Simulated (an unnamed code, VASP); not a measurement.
**ZrS2: VASP beside the unnamed code**

Aim: how closely do two programs agree when they are given the same cell, functional and k mesh? The cell is taken from a series of runs on this material, whose earlier steps may have relaxed, scaled, displaced or heated it; both programs get it as it stands.

Program: the unnamed code. Level of theory: plane waves, with VASP 6.6.1 beside it; LDA. Results are calculated unless marked as measured.

### Step 1. Starting point

The cell holds 21 atoms: 7 Zr and 14 S. Cell: a = 9.683 Å, b = 9.683 Å, c = 27.090 Å, α = 90.0°, β = 90.0°, γ = 120.0°. It derives from ZrS2 (1T-ZrS2). Vacuum lies along c.

### Step 2. VASP: single point, LDA, pair 1

With cell and atoms fixed, the geometry can't cause a difference; cores, projectors, grids and the points listed under the comparison can.

Lines of VASP's logs that name or quote its potential files are left out.

File INCAR:

```
SYSTEM = ZrS2
PREC = Accurate
ENCUT = 400
EDIFF = 1E-06
NELM = 120
ISMEAR = 0
SIGMA = 0.05
LREAL = .FALSE.
ALGO = Normal
GGA = PW92
NBANDS = 105
LASPH = .TRUE.
LORBIT = 11
LWAVE = .FALSE.
LCHARG = .FALSE.
ISIF = 2
GGA_COMPAT = .FALSE.
EFERMI = MIDGAP
KPAR = 4
```

File POSCAR:

```
ZrS2
1.0
    9.6834000000      0.0000000000      0.0000000000
   -4.8417000000      8.3860700000      0.0000000000
    0.0000000000      0.0000000000     27.0900000000
Zr S
7 14
Direct
    0.8571600000      0.2855200000      0.7245600000
    0.7144000000      0.5716800000      0.7244400000
    0.4281000000      0.1425700000      0.7245900000
    0.5712000000      0.8570400000      0.7242700000
    0.2858100000      0.4286600000      0.7241500000
    0.9999500000      0.0000900000      0.7239000000
    0.1427900000      0.7140700000      0.7239500000
    0.6186900000      0.0945100000      0.7779300000
    0.6665700000      0.3330600000      0.6715900000
    0.4758600000      0.3812100000      0.7778300000
    0.5248000000      0.6197800000      0.6708000000
    0.1898900000      0.9519600000      0.7776400000
    0.2386600000      0.1909000000      0.6707400000
    0.3329000000      0.6664000000      0.7775900000
    0.3805400000      0.9053000000      0.6707800000
    0.0478400000      0.2376100000      0.7776600000
    0.0947800000      0.4749100000      0.6707700000
    0.7622200000      0.8099100000      0.7776800000
    0.8088100000      0.0472600000      0.6708100000
    0.9053600000      0.5241700000      0.7777900000
    0.9523300000      0.7614300000      0.6706900000
```

File KPOINTS:

```
Automatic mesh
0
Gamma
3 3 1
0 0 0
```

The projector-augmented-wave data sets are Zr_sv and S (LDA family, release 64).

Launch:

```sh
> mpirun -np 8 vasp_std
```

Numbers of over 12 decimals in the logs are rounded to 6 here.

What it wrote:

```text
[banner, memory and clock lines left out]
running    8 mpi-ranks, on    1 nodes
 distrk:  each k-point on    2 cores,    4 groups
 distr:  one band on    1 cores,    2 groups

 POSCAR found type information on POSCAR ZrS
 POSCAR found :  2 types and      21 ions
|                                                                             |
|           W    W    AA    RRRRR   N    N  II  N    N   GGGG   !!!           |
|           W    W   A  A   R    R  NN   N  II  NN   N  G    G  !!!           |
|           W    W  A    A  R    R  N N  N  II  N N  N  G       !!!           |
|           W WW W  AAAAAA  RRRRR   N  N N  II  N  N N  G  GGG   !            |
|           WW  WW  A    A  R   R   N   NN  II  N   NN  G    G                |
|           W    W  A    A  R    R  N    N  II  N    N   GGGG   !!!           |
|                                                                             |
|     For optimal performance we recommend to set                             |
|       NCORE = 2 up to number-of-cores-per-socket                            |
|     NCORE specifies how many cores store one orbital (NPAR=cpu/NCORE).      |
|     This setting can greatly improve the performance of VASP for DFT.       |
|     The default, NCORE=1 might be grossly inefficient on modern             |
|     multi-core architectures or massively parallel machines. Do your        |
|     Unfortunately you need to use the default for GW and RPA                |
|     calculations (for HF NCORE is supported but not extensively tested      |
|     yet).                                                                   |
|                                                                             |

|                                                                             |
|               ----> ADVICE to this user running VASP <----                  |
|                                                                             |
|     You have a (more or less) 'large supercell' and for larger cells it     |
|     might be more efficient to use real-space projection operators.         |
|     Therefore, try LREAL= Auto in the INCAR file.                           |
|     Mind: For very accurate calculation, you might also keep the            |
|     reciprocal projection scheme (i.e. LREAL=.FALSE.).                      |
|                                                                             |

|                                                                             |
|               ----> ADVICE to this user running VASP <----                  |
|                                                                             |
|     You enforced a specific xc type in the INCAR file but a different       |
|     [... a line on the potential file left out ...]
|     I HOPE YOU KNOW WHAT YOU ARE DOING!                                     |
|                                                                             |

 LDA part: xc-table for (Slater(with rela. corr.)+PW92), standard interpolation
|                                                                             |
|           W    W    AA    RRRRR   N    N  II  N    N   GGGG   !!!           |
|           W    W   A  A   R    R  NN   N  II  NN   N  G    G  !!!           |
|           W    W  A    A  R    R  N N  N  II  N N  N  G       !!!           |
|           W WW W  AAAAAA  RRRRR   N  N N  II  N  N N  G  GGG   !            |
|           WW  WW  A    A  R   R   N   NN  II  N   NN  G    G                |
|           W    W  A    A  R    R  N    N  II  N    N   GGGG   !!!           |
|                                                                             |
|     The number of bands has been changed from the values supplied in        |
|     The orbitals not found in the WAVECAR file will be initialized with     |
|     random numbers, which is usually adequate. For correlated               |
|     calculations, however, you should redo the groundstate calculation.     |
|     I found NBANDS = 105. Now, NBANDS = 106.                                |
|                                                                             |

 POSCAR, INCAR and KPOINTS ok, starting setup
 FFT: planning ... GRIDC
 FFT: planning ... GRID_SOFT
 FFT: planning ... GRID
 WAVECAR not read
 entering main loop
       N       E                     dE             d eps       ncg     rms          rms(c)
DAV:   1     0.137718932347E+04    0.13772E+04   -0.60905E+04  1364   0.966E+02
DAV:   2     0.543750665743E+02   -0.13228E+04   -0.12978E+04  1478   0.257E+02
DAV:   3    -0.159480861336E+03   -0.21386E+03   -0.21247E+03  1304   0.933E+01
DAV:   4    -0.175962809084E+03   -0.16482E+02   -0.16425E+02  1752   0.280E+01
DAV:   5    -0.177437416048E+03   -0.14746E+01   -0.14740E+01  1704   0.560E+00    0.431E+01
DAV:   6    -0.163008292607E+03    0.14429E+02   -0.46906E+01  1168   0.173E+01    0.209E+01
DAV:   7    -0.162529660361E+03    0.47863E+00   -0.72216E+00  1616   0.575E+00    0.742E+00
DAV:   8    -0.162521159055E+03    0.85013E-02   -0.64539E-01  1480   0.201E+00    0.258E+00
DAV:   9    -0.162509657626E+03    0.11501E-01   -0.38839E-02  1432   0.648E-01    0.116E+00
DAV:  10    -0.162504941807E+03    0.47158E-02   -0.12136E-02  1304   0.316E-01    0.293E-01
DAV:  11    -0.162505179573E+03   -0.23777E-03   -0.87582E-04  1544   0.710E-02    0.135E-01
DAV:  12    -0.162506217365E+03   -0.10378E-02   -0.11530E-03  1160   0.651E-02    0.425E-02
DAV:  13    -0.162507262700E+03   -0.10453E-02   -0.31534E-04  1328   0.293E-02    0.362E-02
DAV:  14    -0.162509696602E+03   -0.24339E-02   -0.41078E-04  1200   0.367E-02    0.272E-02
[...]
DAV:  19    -0.162511603765E+03   -0.17232E-03   -0.94531E-06   968   0.577E-03    0.183E-03
DAV:  20    -0.162511687793E+03   -0.84027E-04   -0.22956E-06   944   0.233E-03    0.399E-03
DAV:  21    -0.162511750796E+03   -0.63003E-04   -0.19038E-06   872   0.187E-03    0.125E-03
DAV:  22    -0.162511779319E+03   -0.28523E-04   -0.78337E-07   782   0.112E-03    0.116E-03
DAV:  23    -0.162511786031E+03   -0.67118E-05   -0.95331E-08   696   0.570E-04    0.738E-04
DAV:  24    -0.162511797608E+03   -0.11577E-04   -0.36164E-07   750   0.791E-04    0.520E-04
DAV:  25    -0.162511799877E+03   -0.22690E-05   -0.49972E-08   664   0.410E-04    0.306E-04
DAV:  26    -0.162511800195E+03   -0.31832E-06   -0.89934E-09   560   0.224E-04
   1 F= -.16251180E+03 E0= -.16251180E+03  d E =-.252697E-58
```

From OUTCAR (step 2):

```text
ion  position               nearest neighbor table
   1  0.857  0.286  0.725-   9 2.55  16 2.56  20 2.56  17 2.56   8 2.56  19 2.57   6 3.66   7 3.66
                             4 3.66   5 3.66   2 3.66   3 3.66
   2  0.714  0.572  0.724-   9 2.56  18 2.56  11 2.56  10 2.56  20 2.56  21 2.56   6 3.66   7 3.66
                             4 3.66   5 3.66   1 3.66   3 3.66
   3  0.428  0.143  0.725-  12 2.56   9 2.56  15 2.56  10 2.56   8 2.56  13 2.56   6 3.66   7 3.66
                             5 3.66   4 3.66   1 3.66   2 3.66
   4  0.571  0.857  0.724-  19 2.56  11 2.56   8 2.56  14 2.56  18 2.56  15 2.57   5 3.66   7 3.66
                             2 3.66   1 3.66   3 3.66   6 3.66
   5  0.286  0.429  0.724-  17 2.56  13 2.56  14 2.56  10 2.56  16 2.56  11 2.57   4 3.66   7 3.66
                             3 3.66   2 3.66   1 3.66   6 3.66
   6  1.000  0.000  0.724-  19 2.56  16 2.56  13 2.56  21 2.56  18 2.56  12 2.56   3 3.66   1 3.66
                             2 3.66   5 3.66   4 3.66   7 3.66
   7  0.143  0.714  0.724-  21 2.56  15 2.56  14 2.56  20 2.56  17 2.56  12 2.57   4 3.66   5 3.66
                             3 3.66   2 3.66   1 3.66   6 3.66
   8  0.619  0.095  0.778-   4 2.56   3 2.56   1 2.56
   9  0.667  0.333  0.672-   1 2.55   2 2.56   3 2.56
  10  0.476  0.381  0.778-   5 2.56   3 2.56   2 2.56
  11  0.525  0.620  0.671-   4 2.56   2 2.56   5 2.57
  12  0.190  0.952  0.778-   3 2.56   6 2.56   7 2.57
  13  0.239  0.191  0.671-   5 2.56   6 2.56   3 2.56
  14  0.333  0.666  0.778-   5 2.56   4 2.56   7 2.56
  15  0.381  0.905  0.671-   7 2.56   3 2.56   4 2.57
  16  0.048  0.238  0.778-   1 2.56   6 2.56   5 2.56
  17  0.095  0.475  0.671-   5 2.56   1 2.56   7 2.56
  18  0.762  0.810  0.778-   2 2.56   4 2.56   6 2.56
  19  0.809  0.047  0.671-   4 2.56   6 2.56   1 2.57
  20  0.905  0.524  0.778-   1 2.56   7 2.56   2 2.56
  21  0.952  0.761  0.671-   7 2.56   6 2.56   2 2.56

  LATTYP: Found a hexagonal cell.
 ALAT       =     9.6834000000
 C/A-ratio  =     2.7975711011

 Subroutine GETGRP returns: Found  1 space group operations
 (whereof  1 operations were pure point group operations)

The static configuration has the point symmetry C_1 .

 Found      5 irreducible k-points:

   k-points           NKPTS =      5   k-points in BZ     NKDIM =      5   number of bands    NBANDS=    106

   dimension x,y,z NGX =    64 NGY =   64 NGZ =  180
   dimension x,y,z NGXF=   128 NGYF=  128 NGZF=  360

   ENCUT  =  400.0 eV  29.40 Ry    5.42 a.u.  15.79 15.79 44.18*2*pi/ulx,y,z

   NELECT =     168.0000    total number of electrons

 k-points in reciprocal lattice and weights: Automatic mesh
   0.00000000  0.00000000  0.00000000       0.111
   0.33333333  0.00000000  0.00000000       0.222
   0.00000000  0.33333333  0.00000000       0.222
  -0.33333333  0.33333333  0.00000000       0.222
   0.33333333  0.33333333  0.00000000       0.222

 average (electrostatic) potential at core
       1 -87.6808       2 -87.6790       3 -87.6763       4 -87.6795       5 -87.6801
       6 -87.6845       7 -87.6806       8 -94.9747       9 -94.9811      10 -94.9739
      11 -94.9781      12 -94.9722      13 -94.9796      14 -94.9775      15 -94.9777
      16 -94.9764      17 -94.9805      18 -94.9736      19 -94.9799      20 -94.9734
      21 -94.9816

 E-fermi :  -3.6306

 k-point     1 :       0.0000    0.0000    0.0000
  band No.  band energies     occupation
    ...
     80      -5.0863      2.00000
     81      -5.0857      2.00000
     82      -5.0789      2.00000
     83      -4.2034      2.00000
     84      -4.2032      2.00000
     85      -2.6318      0.00000
     86      -2.6312      0.00000
     87      -2.4568      0.00000
     88      -2.4547      0.00000
     89      -2.4546      0.00000
    ...

 k-point     2 :       0.3333    0.0000    0.0000
  band No.  band energies     occupation
    ...
     80      -5.0004      2.00000
     81      -4.8786      2.00000
     82      -4.7571      2.00000
     83      -4.6609      2.00000
     84      -4.6276      2.00000
     85      -3.0580      0.00000
     86      -2.9919      0.00000
     87      -2.4725      0.00000
     88      -2.4564      0.00000
     89      -2.3725      0.00000
    ...

 k-point     3 :       0.0000    0.3333    0.0000
  band No.  band energies     occupation
    ...
     80      -5.0005      2.00000
     81      -4.8785      2.00000
     82      -4.7570      2.00000
     83      -4.6609      2.00000
     84      -4.6275      2.00000
     85      -3.0574      0.00000
     86      -2.9920      0.00000
     87      -2.4731      0.00000
     88      -2.4567      0.00000
     89      -2.3727      0.00000
    ...

  Total      -11.4789630    -11.4899233     -7.4870471     -0.0089701      0.0169616      0.0295259
  in kB       -8.3602233     -8.3682058     -5.4528781     -0.0065330      0.0123533      0.0215040
  external PRESSURE =      -7.3937691 kB  Pullay stress =       0.0000000 kB

  energy-cutoff  :      400.00
  volume of cell :     2199.86
      direct lattice vectors                 reciprocal lattice vectors
     9.683400000  0.000000000  0.000000000     0.103269513  0.059622684  0.000000000
    -4.841700000  8.386070000  0.000000000     0.000000000  0.119245368  0.000000000
     0.000000000  0.000000000 27.090000000     0.000000000  0.000000000  0.036913990

 POSITION                                       TOTAL-FORCE (eV/Angst)
 -----------------------------------------------------------------------------------
      6.91782      2.39439     19.62833        -0.007801     -0.005240      0.021781
      4.14992      4.79415     19.62508         0.003462     -0.008343      0.025256
      3.45518      1.19560     19.62914         0.003869      0.007595      0.021247
      1.38163      7.18720     19.62047        -0.002875     -0.000454      0.009530
      0.69217      3.59477     19.61722         0.008645      0.002127      0.007894
      9.68248      0.00075     19.61045         0.006917     -0.007379      0.013132
     -2.07462      5.98824     19.61181        -0.000208      0.001979      0.020046
      5.53343      0.79257     21.07412         0.000925      0.010390     -0.367829
      4.84209      2.79306     18.19337         0.000536      0.004085      0.260742
      2.76224      3.19685     21.07141         0.005529      0.000921     -0.362491
      2.08106      5.19752     18.17197        -0.023327     -0.035256      0.363798
     -2.77032      7.98320     21.06627        -0.006928     -0.011923     -0.362490
      1.38676      1.60090     18.17035        -0.002294     -0.020656      0.361057
     -0.00291      5.58848     21.06491         0.005202      0.004628     -0.362831
     -0.69827      7.59191     18.17143         0.035675     -0.012296      0.365190
     -0.68718      1.99261     21.06681         0.003649      0.004775     -0.356646
     -1.38158      3.98263     18.17116        -0.018016      0.032727      0.358947
      3.45954      6.79196     21.06735        -0.002382      0.005637     -0.360830
      7.60321      0.39633     18.17224         0.012216      0.024373      0.354684
      6.22909      4.39573     21.07033        -0.001813     -0.003789     -0.365874
      5.53518      6.38541     18.16899        -0.020983      0.006099      0.355686
 -----------------------------------------------------------------------------------
    total drift:                                0.000028     -0.000012     -0.000250

  FREE ENERGIE OF THE ION-ELECTRON SYSTEM (eV)
  ---------------------------------------------------
  free  energy   TOTEN  =      -162.5118001950 eV

  energy  without entropy=     -162.5118001950  energy(sigma->0) =     -162.51180020

 total charge
# of ion       s       p       d       tot
------------------------------------------
    1        2.177   6.023   1.470   9.670
    2        2.177   6.023   1.470   9.670
    3        2.177   6.024   1.470   9.671
    4        2.177   6.023   1.469   9.670
    5        2.177   6.023   1.470   9.670
    6        2.177   6.023   1.469   9.669
    7        2.177   6.023   1.469   9.670
    8        1.343   2.399   0.000   3.742
    9        1.343   2.403   0.000   3.746
   10        1.343   2.399   0.000   3.743
   11        1.344   2.399   0.000   3.743
   12        1.344   2.399   0.000   3.742
   13        1.344   2.399   0.000   3.743
   14        1.344   2.399   0.000   3.743
   15        1.344   2.399   0.000   3.743
   16        1.344   2.399   0.000   3.743
   17        1.344   2.399   0.000   3.743
   18        1.344   2.399   0.000   3.743
   19        1.344   2.400   0.000   3.743
   20        1.344   2.399   0.000   3.742
   21        1.344   2.400   0.000   3.743
--------------------------------------------------
tot         34.048  75.756  10.287 120.091

[... 2 further parts left out ...]
```

(Part 1 of 2 ends here.)

[Lines on the potential files, build, host, timing and source positions are cut from VASP's logs without a mark.]

[Logs are printed without paths, hosts, clocks, repeated set-up lines and the standing remarks that a program may print on its own settings, such as how far it seeks lower states.]

[Hosts, paths, dates, database ids (printed as entryN), source tags and the programs' standing remarks are cut or masked in the printed files.]

[VASP runs that did not converge can be left out without a line of their own.]
